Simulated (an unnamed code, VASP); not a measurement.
# Hf8F (F/Hf(0001)) in two plane-wave programs, part 2 of 3

Wanted: the spread between two codes on one cell, functional and k mesh. Of the first pair: The structure shown is the start of the unnamed-code relaxation below; VASP solves that cell, so the two are compared at the walk's first step.

VASP 6.6.1 and the unnamed code.

So far: Starting point; the unnamed code: relaxation, PBE.

## Step 3: VASP: single point, PBE, start cell, pair 1

Level of this step: PBE; plane waves and PAW (Hf_pv, F) (VASP).

The same cell, functional, mesh and smearing now go to VASP, with its own data sets.

Lines of VASP's logs that name or quote its potential files are left out.

INCAR

```
SYSTEM = Hf8F
PREC = Accurate
ENCUT = 520
EDIFF = 1E-06
NELM = 120
ISMEAR = -1
SIGMA = 0.1
LREAL = .FALSE.
ALGO = Normal
GGA = PE
NBANDS = 107
LASPH = .TRUE.
LORBIT = 11
LWAVE = .FALSE.
LCHARG = .FALSE.
ISIF = 2
LDIPOL = .TRUE.
IDIPOL = 3
DIPOL = 0.5 0.5 0.496
LVHAR = .TRUE.
GGA_COMPAT = .FALSE.
NELMDL = -8
KPAR = 4
```

POSCAR

```
Hf8F
1.0
    6.4000000000      0.0000000000      0.0000000000
    3.2000000000      5.5425625842      0.0000000000
    0.0000000000      0.0000000000     27.0657541454
Hf F
16 2
Direct
    0.3333333208      0.3333333583      0.3325235259
    0.0000000000      0.0000000000      0.4260439202
    0.3333333208      0.3333333583      0.5235696712
    0.0000000000      0.0000000000      0.6114817977
    0.3333333472      0.8333333056      0.3325235259
    0.0000000263      0.4999999473      0.4260439202
    0.3333333472      0.8333333056      0.5235696712
    0.0000000263      0.4999999473      0.6114817977
    0.8333333208      0.3333333583      0.3325235259
    0.5000000000      0.0000000000      0.4260439202
    0.8333333208      0.3333333583      0.5235696712
    0.5000000000      0.0000000000      0.6114817977
    0.8333333472      0.8333333056      0.3325235259
    0.5000000264      0.4999999473      0.4260439202
    0.8333333472      0.8333333056      0.5235696712
    0.5000000264      0.4999999473      0.6114817977
    0.1666667055      0.1666665890      0.6674764687
    0.6666667055      0.1666665890      0.6674764687
```

KPOINTS

```
Automatic mesh
0
Gamma
6 6 1
0 0 0
```

Potentials, in the order of the species: Hf_pv and F (PBE family, release 64).

Launch:

```console
$ mpirun -np 4 vasp_std
```

Numbers of over 12 decimals in the logs are rounded to 6 here.

Log:

```text
[banner, memory and clock lines left out]
running    4 mpi-ranks, on    1 nodes
 distrk:  each k-point on    1 cores,    4 groups
 distr:  one band on    1 cores,    1 groups

 POSCAR found type information on POSCAR HfF
 POSCAR found :  2 types and      18 ions
|                                                                             |
|               ----> ADVICE to this user running VASP <----                  |
|                                                                             |
|     You have a (more or less) 'large supercell' and for larger cells it     |
|     might be more efficient to use real-space projection operators.         |
|     Therefore, try LREAL= Auto in the INCAR file.                           |
|     Mind: For very accurate calculation, you might also keep the            |
|     reciprocal projection scheme (i.e. LREAL=.FALSE.).                      |
|                                                                             |

 LDA part: xc-table for (Slater+PW92), standard interpolation
 POSCAR, INCAR and KPOINTS ok, starting setup
 FFT: planning ... GRIDC
 FFT: planning ... GRID_SOFT
 FFT: planning ... GRID
 WAVECAR not read
 entering main loop
       N       E                     dE             d eps       ncg     rms          rms(c)
DAV:   1     0.905289802723E+03    0.90529E+03   -0.93787E+04  3582   0.137E+03
DAV:   2    -0.877613916604E+02   -0.99305E+03   -0.96373E+03  3293   0.335E+02
DAV:   3    -0.172896800940E+03   -0.85135E+02   -0.81947E+02  3300   0.694E+01
DAV:   4    -0.178331170222E+03   -0.54344E+01   -0.52642E+01  3828   0.152E+01
DAV:   5    -0.178549736098E+03   -0.21857E+00   -0.21582E+00  3756   0.283E+00
DAV:   6    -0.178561565998E+03   -0.11830E-01   -0.11721E-01  3868   0.570E-01
DAV:   7    -0.178562187996E+03   -0.62200E-03   -0.61757E-03  3788   0.119E-01
DAV:   8    -0.178562247984E+03   -0.59987E-04   -0.59594E-04  3836   0.261E-02    0.183E+02
DAV:   9    -0.205641585174E+03   -0.27079E+02   -0.15652E+02  3889   0.325E+01    0.101E+02
DAV:  10    -0.749067295232E+03   -0.54343E+03   -0.78634E+03  4009   0.834E+01    0.134E+02
DAV:  11    -0.262639855692E+03    0.48643E+03   -0.19602E+03  4230   0.743E+01    0.105E+02
DAV:  12    -0.208240207604E+03    0.54400E+02   -0.38983E+02  3748   0.411E+01    0.966E+01
DAV:  13    -0.185564052922E+03    0.22676E+02   -0.89211E+01  3708   0.163E+01    0.744E+01
DAV:  14    -0.184530827233E+03    0.10332E+01   -0.82007E+00  3780   0.583E+00    0.677E+01
[...]
DAV:  60    -0.165165265703E+03   -0.13598E-04   -0.26072E-06  2260   0.509E-03    0.326E-02
DAV:  61    -0.165165272105E+03   -0.64019E-05   -0.10500E-06  1812   0.332E-03    0.245E-02
DAV:  62    -0.165165277493E+03   -0.53883E-05   -0.13390E-06  1980   0.372E-03    0.233E-02
DAV:  63    -0.165165284222E+03   -0.67292E-05   -0.86219E-07  1860   0.272E-03    0.230E-02
DAV:  64    -0.165165290516E+03   -0.62937E-05   -0.10449E-06  1964   0.272E-03    0.144E-02
DAV:  65    -0.165165295509E+03   -0.49930E-05   -0.76544E-07  1852   0.251E-03    0.514E-03
DAV:  66    -0.165165297766E+03   -0.22570E-05   -0.32986E-07  1668   0.160E-03    0.240E-03
DAV:  67    -0.165165298588E+03   -0.82247E-06   -0.23321E-07  1844   0.108E-03
   1 F= -.16516530E+03 E0= -.16481879E+03  d E =-.693008E+00
```

Parts of OUTCAR (step 3):

```text
ion  position               nearest neighbor table
   1  0.333  0.333  0.333-   6 3.13  14 3.13  10 3.13  13 3.20   5 3.20   9 3.20   9 3.20   5 3.20
                            13 3.20
   2  0.000  0.000  0.426-   5 3.13  13 3.13   9 3.13   6 3.20  14 3.20  10 3.20  10 3.20   6 3.20
                            14 3.20   7 3.22  15 3.22  11 3.22
   3  0.333  0.333  0.524-   8 3.01  16 3.01  12 3.01  15 3.20   7 3.20  11 3.20  11 3.20   7 3.20
                            15 3.20   6 3.22  14 3.22  10 3.22
   4  0.000  0.000  0.611-  17 2.39  18 2.39   7 3.01  15 3.01  11 3.01   8 3.20  16 3.20  12 3.20
                            12 3.20   8 3.20  16 3.20
   5  0.333  0.833  0.333-  10 3.13   2 3.13  14 3.13   9 3.20   1 3.20  13 3.20  13 3.20   1 3.20
                             9 3.20
   6  0.000  0.500  0.426-   9 3.13   1 3.13  13 3.13   2 3.20  10 3.20  14 3.20  14 3.20  10 3.20
                             2 3.20  11 3.22   3 3.22  15 3.22
   7  0.333  0.833  0.524-  12 3.01   4 3.01  16 3.01  11 3.20   3 3.20  15 3.20  15 3.20   3 3.20
                            11 3.20  10 3.22   2 3.22  14 3.22
   8  0.000  0.500  0.611-  17 2.39  11 3.01   3 3.01  15 3.01   4 3.20  12 3.20  16 3.20  16 3.20
                            12 3.20   4 3.20
   9  0.833  0.333  0.333-  14 3.13   6 3.13   2 3.13   5 3.20  13 3.20   1 3.20   1 3.20  13 3.20
                             5 3.20
  10  0.500  0.000  0.426-   5 3.13  13 3.13   1 3.13   6 3.20  14 3.20   2 3.20   2 3.20  14 3.20
                             6 3.20   7 3.22  15 3.22   3 3.22
  11  0.833  0.333  0.524-  16 3.01   8 3.01   4 3.01   7 3.20  15 3.20   3 3.20   3 3.20  15 3.20
                             7 3.20  14 3.22   6 3.22   2 3.22
  12  0.500  0.000  0.611-  17 2.39  18 2.39   7 3.01  15 3.01   3 3.01   8 3.20  16 3.20   4 3.20
                             4 3.20  16 3.20   8 3.20
  13  0.833  0.833  0.333-  10 3.13   2 3.13   6 3.13   1 3.20   9 3.20   5 3.20   5 3.20   9 3.20
                             1 3.20
  14  0.500  0.500  0.426-   9 3.13   1 3.13   5 3.13   2 3.20  10 3.20   6 3.20   6 3.20  10 3.20
                             2 3.20  11 3.22   3 3.22   7 3.22
  15  0.833  0.833  0.524-  12 3.01   4 3.01   8 3.01   3 3.20  11 3.20   7 3.20   7 3.20  11 3.20
                             3 3.20  10 3.22   2 3.22   6 3.22
  16  0.500  0.500  0.611-  18 2.39  11 3.01   3 3.01   7 3.01   4 3.20  12 3.20   8 3.20   8 3.20
                            12 3.20   4 3.20
  17  0.167  0.167  0.667-   4 2.39  12 2.39   8 2.39
  18  0.667  0.167  0.667-   4 2.39  12 2.39  16 2.39

  LATTYP: Found a hexagonal cell.
 ALAT       =     6.4000000000
 C/A-ratio  =     4.2290240852

 Subroutine GETGRP returns: Found  2 space group operations
 (whereof  2 operations were pure point group operations)

The static configuration has the point symmetry C_1h.

 Found     13 irreducible k-points:

   k-points           NKPTS =     13   k-points in BZ     NKDIM =     13   number of bands    NBANDS=    107

   dimension x,y,z NGX =    48 NGY =   48 NGZ =  210
   dimension x,y,z NGXF=    96 NGYF=   96 NGZF=  420

   ENCUT  =  520.0 eV  38.22 Ry    6.18 a.u.  11.90 11.90 50.32*2*pi/ulx,y,z

   NELECT =     174.0000    total number of electrons

 k-points in reciprocal lattice and weights: Automatic mesh
   0.00000000  0.00000000  0.00000000       0.028
   0.16666667  0.00000000  0.00000000       0.111
   0.00000000  0.16666667  0.00000000       0.056
   0.33333333  0.00000000  0.00000000       0.111
   0.00000000  0.33333333  0.00000000       0.056
   0.50000000  0.00000000  0.00000000       0.056
   0.00000000  0.50000000  0.00000000       0.028
   0.33333333  0.16666667  0.00000000       0.056
   0.16666667  0.33333333  0.00000000       0.111
   0.50000000  0.16666667  0.00000000       0.111
   0.33333333  0.50000000  0.00000000       0.111
  -0.16666667  0.33333333  0.00000000       0.111
  -0.33333333  0.33333333  0.00000000       0.056

 dipolmoment           0.000000      0.000000     -0.005857 electrons x Angstroem

 average (electrostatic) potential at core
       1 -43.3621       2 -42.9565       3 -42.8256       4 -43.5279       5 -43.3609
       6 -42.9366       7 -42.7738       8 -43.3853       9 -43.3621      10 -42.9565
      11 -42.8256      12 -43.5279      13 -43.3609      14 -42.9366      15 -42.7738
      16 -43.3853      17 -82.0811      18 -82.0811

 E-fermi :  -0.6609

 k-point     1 :       0.0000    0.0000    0.0000
  band No.  band energies     occupation
    ...
     78      -1.8223      1.99998
     79      -1.5248      1.99965
     80      -1.5068      1.99958
     81      -1.4950      1.99952
     82      -0.8414      1.71747
     83      -0.5478      0.48810
     84      -0.5366      0.44808
     85      -0.4180      0.16197
     86      -0.4096      0.15000
     87      -0.1720      0.01496
    ...

 k-point     2 :       0.1667    0.0000    0.0000
  band No.  band energies     occupation
    ...
     79      -1.5604      1.99975
     80      -1.4923      1.99951
     81      -1.4560      1.99930
     82      -0.9450      1.88973
     83      -0.6333      0.86305
     84      -0.5470      0.48514
     85      -0.4894      0.30502
     86      -0.4606      0.23785
     87      -0.3023      0.05392
     88      -0.2899      0.04781
    ...

 k-point     3 :       0.0000    0.1667    0.0000
  band No.  band energies     occupation
    ...
     80      -1.4969      1.99953
     81      -1.4929      1.99951
     82      -0.9476      1.89243
     83      -0.6320      0.85648
     84      -0.5681      0.56673
     85      -0.4769      0.27429
     86      -0.4613      0.23921
     87      -0.3059      0.05584
     88      -0.2786      0.04279
     89      -0.0871      0.00643
    ...

  Total       -6.8580893     -6.2259410    -11.5128178      0.0000000      0.6013998      0.0000000
  in kB      -11.4446630    -10.3897446    -19.2123948      0.0000000      1.0036058      0.0000000
  external PRESSURE =     -13.6822675 kB  Pullay stress =       0.0000000 kB

  energy-cutoff  :      520.00
  volume of cell :      960.09
      direct lattice vectors                 reciprocal lattice vectors
     6.400000000  0.000000000  0.000000000     0.156250000 -0.090210980  0.000000000
     3.200000000  5.542562584  0.000000000     0.000000000  0.180421959  0.000000000
     0.000000000  0.000000000 27.065754145     0.000000000  0.000000000  0.036947058

 POSITION                                       TOTAL-FORCE (eV/Angst)
 -----------------------------------------------------------------------------------
      3.20000      1.84752      9.00000         0.000000      0.013882      0.691594
      0.00000      0.00000     11.53120         0.000000     -0.011822     -0.686266
      3.20000      1.84752     14.17081         0.000000     -0.042434      0.174868
      0.00000      0.00000     16.55022        -0.000000     -0.446021      1.148893
      4.80000      4.61880      9.00000         0.000000     -0.013079      0.687251
      1.60000      2.77128     11.53120         0.000000      0.001758     -0.699705
      4.80000      4.61880     14.17081         0.000000      0.057556     -0.187042
      1.60000      2.77128     16.55022         0.000000      0.247287      0.360210
      6.40000      1.84752      9.00000         0.000000      0.013882      0.691594
      3.20000      0.00000     11.53120         0.000000     -0.011822     -0.686266
      6.40000      1.84752     14.17081         0.000000     -0.042434      0.174868
      3.20000      0.00000     16.55022        -0.000000     -0.446021      1.148893
      8.00000      4.61880      9.00000         0.000000     -0.013079      0.687251
      4.80000      2.77128     11.53120         0.000000      0.001758     -0.699705
      8.00000      4.61880     14.17081         0.000000      0.057556     -0.187042
      4.80000      2.77128     16.55022         0.000000      0.247287      0.360210
      1.60000      0.92376     18.06575         0.000000      0.192873     -1.489803
      4.80000      0.92376     18.06575         0.000000      0.192873     -1.489803
 -----------------------------------------------------------------------------------
    total drift:                                0.000000      0.000022      0.003641

  FREE ENERGIE OF THE ION-ELECTRON SYSTEM (eV)
  ---------------------------------------------------
  free  energy   TOTEN  =      -165.1652985885 eV

  energy  without entropy=     -164.4722903320  energy(sigma->0) =     -164.81879446

 vacuum level on the upper side and lower side of the slab         3.682         3.712

 total charge
# of ion       s       p       d       tot
------------------------------------------
    1        0.409   6.264   1.482   8.155
    2        0.388   6.380   1.514   8.283
    3        0.391   6.407   1.550   8.348
    4        0.382   6.335   1.502   8.219
    5        0.409   6.263   1.483   8.155
    6        0.387   6.381   1.515   8.284
    7        0.395   6.410   1.552   8.358
    8        0.401   6.304   1.524   8.228
    9        0.409   6.264   1.482   8.155
   10        0.388   6.380   1.514   8.283
   11        0.391   6.407   1.550   8.348
   12        0.382   6.335   1.502   8.219
   13        0.409   6.263   1.483   8.155
   14        0.387   6.381   1.515   8.284
   15        0.395   6.410   1.552   8.358
   16        0.401   6.304   1.524   8.228
   17        1.740   4.308   0.000   6.048
   18        1.740   4.308   0.000   6.048
--------------------------------------------------
tot          9.803 110.107  24.245 144.155

[... 3 further parts left out ...]
```

Harder data sets than Hf_pv exist (the GW ones), and pressures, volumes and forces can shift noticeably with them.

## Step 4: Comparison

Known differences besides the potentials themselves: the data sets hold 430 valence electrons in the unnamed code (on its default PAW (the set named soft_2) files) and 174 in VASP; the cutoff is 420 eV in the unnamed code and 520 eV in VASP. Total energies have different zeros and are not compared.

Forces on 7 of the 18 atoms, those with the largest forces and the largest differences (eV/Å; atoms numbered as in POSCAR):

```csv
atom,"unnamed code x, y, z","VASP x, y, z"
Hf1,"0.000, 0.014, 0.654","0.000, 0.014, 0.692"
Hf4,"0.000, -0.477, 1.140","0.000, -0.446, 1.149"
Hf6,"0.000, 0.001, -0.681","0.000, 0.002, -0.700"
Hf12,"0.000, -0.477, 1.140","0.000, -0.446, 1.149"
Hf14,"0.000, 0.001, -0.681","0.000, 0.002, -0.700"
F17,"0.000, 0.195, -1.401","0.000, 0.193, -1.490"
F18,"0.000, 0.195, -1.401","0.000, 0.193, -1.490"
```

The forces differ by 24 meV/Å r.m.s., which is 5.1 % of the r.m.s. force of 0.469 eV/Å (both taken over all components). Where the cell holds vacuum, a pressure given here is an average over it and none of the material.

## Step 5: unnamed code: relaxation, PBE

This run makes the geometry at which the two programs are then compared.

The structure compared here is the end of the unnamed-code relaxation.

This is the run of step 2 again, met here at its other cell.

(Part 2 of 3 ends here.)

[Lines on the potential files, build, host, timing and source positions are cut from VASP's logs without a mark.]

[Logs are printed without paths, hosts, clocks, repeated set-up lines and the standing remarks that a program may print on its own settings, such as how far it seeks lower states.]

[Hosts, paths, dates, database ids (printed as entryN), source tags and the programs' standing remarks are cut or masked in the printed files.]

[VASP runs that did not converge can be left out without a line of their own.]
